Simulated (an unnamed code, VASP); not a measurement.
# TlOsO3: VASP beside the unnamed code

Aim: how closely do two programs agree when they are given the same cell, functional and k mesh? The cell is generated by rule, not measured, and may not be a known phase. The cell is taken from a series of runs on this material, whose earlier steps may have relaxed, scaled, displaced or heated it; both programs get it as it stands.

Calculated with the unnamed code; plane waves, with VASP 6.6.1 beside it; LDA.

The structure was built from a prototype and need not be the compound's stable phase.

## Step 1: Starting point

It takes space group Pm-3m (No. 221, cubic). The conventional cell has a = 4.109 Å, b = 4.109 Å, c = 4.109 Å, α = 90.00°, β = 90.00°, γ = 90.00°. Tl has 12 O at 2.91 Å nearest. Nearest to Os lie 6 O at 2.05 Å. Nearest to O lie 2 Os at 2.05 Å. Farther neighbours and most contacts between anions are not listed.

As a file:

```cif
data_structure
_symmetry_space_group_name_H-M 'Pm-3m'
_symmetry_Int_Tables_number 221
_cell_length_a 4.1085
_cell_length_b 4.1085
_cell_length_c 4.1085
_cell_angle_alpha 90.000
_cell_angle_beta 90.000
_cell_angle_gamma 90.000
_cell_volume 69.35
loop_
_atom_site_label
_atom_site_type_symbol
_atom_site_symmetry_multiplicity
_atom_site_Wyckoff_symbol
_atom_site_fract_x
_atom_site_fract_y
_atom_site_fract_z
_atom_site_occupancy
Tl1 Tl 1 a 0.00000 0.00000 0.00000 1
Os1 Os 1 b 0.50000 0.50000 0.50000 1
O1 O 3 c 0.50000 0.50000 0.00000 1
```

## Step 2: unnamed code: relaxation of cell and atoms, LDA

The unnamed code runs on its default PAW (the set named soft_2) files.

The relaxed volume is the usual yardstick between codes: in a stiff, nearly cubic crystal its relative difference is about their pressure difference at one cell divided by the bulk modulus.

input.yaml reads:

```yaml
crystal:
  lattice:
    - [4.1085, 0.0, 0.0]
    - [0.0, 4.1085, 0.0]
    - [0.0, 0.0, 4.1085]
  atoms:
    - { symbol: Tl, position: [0.0, 0.0, 0.0] }
    - { symbol: Os, position: [0.5, 0.5, 0.5] }
    - { symbol: O, position: [0.5, 0.5, 0.0] }
    - { symbol: O, position: [0.5, 0.0, 0.5] }
    - { symbol: O, position: [0.0, 0.5, 0.5] }
kpoints:
  mp_grid: { grid: [6, 6, 6] }
hamiltonian:
  xc: lda
scf:
  occupations: { method: fermi_dirac, width: 0.02 }
relax:
  f_tol: 0.01
  max_steps: 80
  cell: {}
```

The run is started by

```console
> dft run input.yaml --threads 4 --pin off --max-ram 9216MiB --backend cpu --events-out ev --progress --plain --runs-dir out
```

Numbers of over 12 decimals in the logs are rounded to 6 here.

Output:

```text
Engine: dft, aarch64-unknown-linux-gnu
Pseudopotentials: kind: paw
Pseudopotential: Tl, paw, valence charge 13, recommended cutoff 420 eV (normal), Tl.paw
Pseudopotential: Os, paw, valence charge 16, recommended cutoff 420 eV (normal), Os.paw
Pseudopotential: O, paw, valence charge 6, recommended cutoff 420 eV (normal), O.paw
Functional definition: SPW92
  exchange = slater_x
  correlation = pw_c
Crystal: 5 atoms, lattice volume = 69.351 Å³
Basis set: ecut = 420 eV, 1357 PW (Γ)
Bands: 29, of which v1, the nominal top of the filled ones, is band 24 counted from 1 (23 counted from 0)
Symmetry: 48 space group operations
Space group: Pm-3m (ITA 221), of the structure as read, at distance tolerance 4.1e-5 Å
k-points: 20 of 216
Non-local potential: Tl, projectors of the file, l = 0: 2, l = 1: 2, l = 2: 2, l = 3: 1
Non-local potential: Os, projectors of the file, l = 0: 3, l = 1: 2, l = 2: 2, l = 3: 1
Non-local potential: O, projectors of the file, l = 0: 2, l = 1: 2, l = 2: 1
PAW form: soft (Blöchl's): semilocal exchange-correlation on the pseudo side does not see the compensation charge
PAW frozen core: Tl, regenerated for the run's functional, and the local potential with it (the file was generated under x = pbe(κ = 0.804, μ = 0.219515), c = pbe(β = 0.066725))
PAW frozen core: Os, regenerated for the run's functional, and the local potential with it (the file was generated under x = pbe(κ = 0.804, μ = 0.219515), c = pbe(β = 0.066725))
PAW frozen core: O, regenerated for the run's functional, and the local potential with it (the file was generated under x = pbe(κ = 0.804, μ = 0.219515), c = pbe(β = 0.066725))
PAW one-centre angular grid: Tl, 590 points (default); XC on 64 Gauss nodes
PAW one-centre angular grid: Os, 590 points (default); XC on 64 Gauss nodes
PAW one-centre angular grid: O, 110 points (default); XC on 64 Gauss nodes
Initial density: superposition of atomic densities (neutral atoms: chi_scale 0, normalization atom), corrected by the library's trained network
Initial wavefunctions: pseudopotential atomic-orbital guess
Functional: x = slater, c = lda
SCF iter   1: F=—  HF=-23926.590911 eV  |F-HF|=—  |Δ(HF+E_count)|=         —  Δρ=1.95e-2  dr2=2.38e-1  ethr=1.77e-3  ⟨swp⟩=6.2  Hψ=2297  notcnv=0
preconditioner: auto → Resta (q_TF=auto, 2.557 Å⁻¹)  ε∞=7.8  [insulator: Δε(μ)=0.179 eV  Ē_g=10.682 eV  σ=0.020 eV  W_gap=0.86  n_scr=18 (ndim 8)  ℏωp=27.8 eV  f_vac=0.000  D(μ)=2.51/eV (n_scr^D=18)  ε∞_Penn≈7.8]
SCF iter   2: F=—  HF=-23926.541699 eV  |F-HF|=—  |Δ(HF+E_count)|=   4.92e-2  Δρ=7.73e-3  dr2=4.21e-2  ethr=5.06e-4  ⟨swp⟩=2.0  Hψ=831  notcnv=0  defer=12
SCF iter   3: F=—  HF=-23926.531187 eV  |F-HF|=—  |Δ(HF+E_count)|=   1.05e-2  Δρ=1.55e-3  dr2=1.33e-3  ethr=8.95e-5  ⟨swp⟩=2.0  Hψ=893  notcnv=0  defer=13
SCF iter   4: F=—  HF=-23926.530743 eV  |F-HF|=—  |Δ(HF+E_count)|=   4.44e-4  Δρ=2.01e-4  dr2=6.05e-5  ethr=2.82e-6  ⟨swp⟩=2.5  Hψ=819  notcnv=0  defer=13
SCF iter   5: F=—  HF=-23926.530733 eV  |F-HF|=—  |Δ(HF+E_count)|=   9.41e-6  Δρ=9.45e-5  dr2=5.27e-6  ethr=1.29e-7  ⟨swp⟩=2.0  Hψ=794  notcnv=0  defer=13
SCF iter   6: F=-23926.530732 eV  HF=-23926.530732 eV  |F-HF|=2.02e-8  |Δ(HF+E_count)|=   1.34e-6  Δρ=1.37e-5  dr2=7.46e-8  ethr=2.13e-10  ⟨swp⟩=3.0  Hψ=2457  notcnv=0
SCF 1 converged in 6 iterations: F = -23926.530732 eV  dr2 = 7.46e-8
  greatest PAW one-centre occupation: 1.000 electrons in one spin orbital (limit 2), on the Os atom at site 1 (counted from 0), in its partial waves of l = 0
relax step   1: F+E_penalty+E_count = -23926.53073197 eV  Δ(F+E_penalty+E_count) = +0.000e0 eV  max|allowed force component| = 5.922e-29 eV/Å  Δτ_max = 0.0000 Å  P = -25.967 GPa  Ω = 69.351 Å³  (6 SCF iters, dr2 threshold 1.00e-7 eV, accepted)
[...]
relax step   5: F+E_penalty+E_count = -23927.51002938 eV  Δ(F+E_penalty+E_count) = +2.400e-2 eV  max|allowed force component| = 1.866e-29 eV/Å  Δτ_max = 0.0000 Å  P = -0.714 GPa  Ω = 59.211 Å³  stress off target by 7.14e-1 GPa  SCF on the basis re-selected at this cell (its energy is not comparable with the rows above)  (6 SCF iters)
[...]
relax step   6: F+E_penalty+E_count = -23927.51134676 eV  Δ(F+E_penalty+E_count) = -1.317e-3 eV  max|allowed force component| = 7.935e-30 eV/Å  Δτ_max = 0.0000 Å  P = +0.010 GPa  Ω = 59.033 Å³  energy of the carried Pulay correction = +9.276e-4 eV  (6 SCF iters, dr2 threshold 5.00e-7 eV, accepted)
[...]
relax step   7: F+E_penalty+E_count = -23927.51021632 eV  Δ(F+E_penalty+E_count) = +1.130e-3 eV  max|allowed force component| = 7.652e-30 eV/Å  Δτ_max = 0.0000 Å  P = -0.005 GPa  Ω = 59.033 Å³  stress off target by 5.21e-3 GPa  SCF on the basis re-selected at this cell (its energy is not comparable with the rows above)  (8 SCF iters)
basis re-selected at this cell: Δ(F+E_penalty+E_count) = +1.130e-3 eV, ΔP = -0.015 GPa vs the last step (what re-selecting the basis moved, of the pressure what is left beyond the Pulay correction that the steps carried, after the strain that the cell walked since its last selection, with what the two solves' SCF thresholds leave and, on support functions, any second-order correction that the steps lacked; it is no m [...]
SCF converged after 8 iterations
Free energy (F): -23927.510216 eV
Harris-Foulkes:  -23927.510216 eV  (|F-HF|=3.64e-12)
Internal energy: -23927.506505 eV  (E = F + TS)
E sigma→0 (E₀):  -23927.508361 eV
Entropy (-TS):   -0.003711 eV (-0.742 meV/atom)
Fermi energy:    13.791001 eV
--- Per-component energies (eV) ---
  E_band       = -140.696049
  E_kinetic    = 1416.286195
  E_local      = -2877.642961  (includes V_loc(G=0)·N_el)
  E_nonlocal   = 478.397241
  E_hartree    = 1072.095318
  E_xc         = -710.173187
  E_vxc        = -704.674451  (∫ρ·V_xc dr)
  E_paw        = -19054.869606  (= ΣΔE_a)
  E_vpaw       = -597.260274  (= ΣTr[D̂ρ^β])
  E_aug_tail   = 0.007565  (compensation charges beyond the density's cutoff)
  E_ewald      = -4252.119008
  E_core_change = 0.511938  (= ΣΔE_core)
  E_smearing   = -0.003711  (= −TS)
  E_closure    = -0.000000  (closes the sum)
  Σ components = -23927.510216   (vs F -23927.510216, Δ=0.00e0)
--- Forces (eV/Å), atoms counted from 1 ---
  atom   1  Tl     0.00000000    -0.00000000     0.00000000
  atom   2  Os     0.00000000     0.00000000    -0.00000000
  atom   3  O     -0.00000000     0.00000000     0.00000000
  atom   4  O     -0.00000000     0.00000000     0.00000000
  atom   5  O      0.00000000     0.00000000     0.00000000
  max |Σ_I F_I| component: 1.06e-29 eV/Å
--- Stress (GPa, compression-positive) ---
       -0.005214      -0.000000      -0.000000
       -0.000000      -0.005214       0.000000
       -0.000000       0.000000      -0.005214
  P = ⅓ Tr σ = -0.0052 GPa (-0.052 kbar)
--- Relaxed structure (5 steps of the walk, 5 accepted, 2 SCFs on fresh bases) ---
  F+E_penalty+E_count = -23927.51021632 eV   max|allowed force component| = 7.652e-30 eV/Å   (the final SCF, on the basis selected at the relaxed cell)
  cell:  # Å, volume = 59.0335 Å³
    - [3.893733, 0, 0]
    - [0, 3.893733, 0.0]
    - [0, 0.0, 3.893733]
  atoms:
    - { symbol: Tl, position: [0, 0, 0] }
    - { symbol: Os, position: [0.5, 0.5, 0.5] }
    - { symbol: O, position: [0.5, 0.5, 0] }
    - { symbol: O, position: [0.5, 0, 0.5] }
    - { symbol: O, position: [0, 0.5, 0.5] }
```

Run time: 5 s. Hardware: 4 threads of Arm Neoverse V1, shared host; peak memory 0.39 GiB.

## Step 3: VASP: relaxation of cell and atoms, LDA

The same cell, functional (in two slightly different forms), mesh and smearing now go to VASP, with its own data sets.

Lines of VASP's logs that name or quote its potential files are left out.

INCAR reads:

```
  PREC = Accurate
  ENCUT = 600
  EDIFF = 1E-6
  ISMEAR = -1
  SIGMA = 0.02
  LREAL = F
  LASPH = T
  NELM = 100
  ALGO = Normal
  ISIF = 3
  LWAVE = F
  LCHARG = F
  GGA = CA
  IBRION = 2
  NSW = 100
  EDIFFG = -0.01
```

POSCAR reads:

```
TlOsO3
1.0
    4.1085000000      0.0000000000      0.0000000000
    0.0000000000      4.1085000000      0.0000000000
    0.0000000000      0.0000000000      4.1085000000
Tl Os O
1 1 3
Direct
    0.0000000000      0.0000000000      0.0000000000
    0.5000000000      0.5000000000      0.5000000000
    0.5000000000      0.5000000000      0.0000000000
    0.5000000000      0.0000000000      0.5000000000
    0.0000000000      0.5000000000      0.5000000000
```

KPOINTS reads:

```
regular mesh
0
Gamma
  6 6 6
```

The projector-augmented-wave data sets are Tl_d, Os and O (LDA family, release 64).

The run is started by

```console
> mpirun -np 1 vasp_std > vasp.out
```

Output:

```text
[banner, memory and clock lines left out]
POSCAR found type information on POSCAR TlOsO
 POSCAR found :  3 types and       5 ions
 LDA part: xc-table for (Slater(with rela. corr.)+CA(PZ))
 , standard interpolation
 POSCAR, INCAR and KPOINTS ok, starting setup
 FFT: planning ... GRIDC
 FFT: planning ... GRID_SOFT
 FFT: planning ... GRID
 WAVECAR not read
 entering main loop
N       E                     dE             d eps       ncg     rms          rms(c)
DAV:   1     0.303123601845E+03    0.30312E+03   -0.22566E+04   928   0.180E+03
DAV:   2    -0.203891047799E+02   -0.32351E+03   -0.31871E+03  1107   0.448E+02
DAV:   3    -0.435930268623E+02   -0.23204E+02   -0.23070E+02  1125   0.102E+02
DAV:   4    -0.440089738454E+02   -0.41595E+00   -0.41471E+00  1049   0.161E+01
DAV:   5    -0.440184997776E+02   -0.95259E-02   -0.95138E-02  1165   0.201E+00    0.417E+01
DAV:   6    -0.380658398042E+02    0.59527E+01   -0.78075E+01  1258   0.490E+01    0.153E+01
DAV:   7    -0.363564468358E+02    0.17094E+01   -0.18831E+01  1254   0.333E+01    0.137E+01
DAV:   8    -0.359178732342E+02    0.43857E+00   -0.25199E+00  1267   0.110E+01    0.877E-01
DAV:   9    -0.359115482174E+02    0.63250E-02   -0.11617E-01  1026   0.253E+00    0.816E-01
DAV:  10    -0.359108747715E+02    0.67345E-03   -0.56281E-03  1245   0.505E-01    0.306E-01
DAV:  11    -0.359105322706E+02    0.34250E-03   -0.31029E-03  1254   0.379E-01    0.687E-02
DAV:  12    -0.359104616745E+02    0.70596E-04   -0.30849E-04  1165   0.141E-01    0.187E-02
DAV:  13    -0.359104597553E+02    0.19191E-05   -0.63984E-05  1275   0.534E-02    0.238E-02
DAV:  14    -0.359104575221E+02    0.22333E-05   -0.16895E-05  1115   0.299E-02    0.445E-03
DAV:  15    -0.359104574742E+02    0.47844E-07   -0.52753E-07   644   0.653E-03
   1 F= -.35910457E+02 E0= -.35908435E+02  d E =-.359105E+02
[...]
2 F= -.35160283E+02 E0= -.35158550E+02  d E =0.750174E+00
[...]
3 F= -.36782172E+02 E0= -.36780280E+02  d E =-.871714E+00
[...]
4 F= -.36783796E+02 E0= -.36781906E+02  d E =-.873338E+00
[...]
5 F= -.36783809E+02 E0= -.36781920E+02  d E =-.873351E+00
[...]
6 F= -.36783743E+02 E0= -.36781853E+02  d E =0.659693E-04
       N       E                     dE             d eps       ncg     rms          rms(c)
DAV:   1    -0.367848976321E+02   -0.11548E-02   -0.23805E-02   990   0.132E+00    0.279E-01
DAV:   2    -0.367840379684E+02    0.85966E-03   -0.24840E-03   997   0.398E-01    0.222E-01
DAV:   3    -0.367839207745E+02    0.11719E-03   -0.47693E-04  1201   0.195E-01    0.619E-02
DAV:   4    -0.367839077944E+02    0.12980E-04   -0.89103E-05  1184   0.820E-02    0.487E-02
DAV:   5    -0.367839059828E+02    0.18116E-05   -0.10864E-05  1122   0.310E-02    0.659E-03
DAV:   6    -0.367839059330E+02    0.49816E-07   -0.96010E-07   516   0.763E-03
   7 F= -.36783906E+02 E0= -.36782017E+02  d E =-.973153E-04
[... lines that VASP prints between these steps are left out, but for these:]
 ZBRENT: interpolating
 ZBRENT: interpolating
 ZBRENT: accuracy reached
 reached required accuracy - stopping structural energy minimisation
```

Hardware: 1 MPI rank of an x86-64 processor (model not recorded), shared host.

(Part 1 of 2 ends here.)

[Lines on the potential files, build, host, timing and source positions are cut from VASP's logs without a mark.]

[Logs are printed without paths, hosts, clocks, repeated set-up lines and the standing remarks that a program may print on its own settings, such as how far it seeks lower states.]

[Hosts, paths, dates, database ids (printed as entryN), source tags and the programs' standing remarks are cut or masked in the printed files.]

[VASP runs that did not converge can be left out without a line of their own.]
